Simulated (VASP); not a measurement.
A 63-atom supercell of GaAs (zinc blende) holds Ga vacancy in charge state -2. It is relaxed twice, with the total moment held at 1 and at 3 μB. The numbers are results of PBE GGA, VASP's PBE PAW potentials (set 64) (plane waves; VASP), not measurements. Numerical set-up: PREC = Normal, LREAL = Auto, ISYM = 0, NELECT = 255.0, EDIFF = 1E-5, 400 eV cut-off, 1×1×1 Γ-centred mesh, Gaussian smearing of 0.050 eV, potentials Ga As.

The cell is charged, with a uniform compensating background. The supercell is sampled at Γ alone, which is coarse: total energies, pressure and levels can be off, energies of defects by several tenths of an eV.

Question: Which spin state lies lower, and by how much?

Answer: The state with 1 μB lies lower, by 0.05 eV. That is within the error of the method. The 3 μB state is no high-spin state of the vacancy alone: its added spin-up electron sits in the conduction band of GaAs, spread over the cell. PBE makes the band gap far too small, so this state comes out too low.

The cell is a supercell with a defect, built from GaAs (zinc blende).
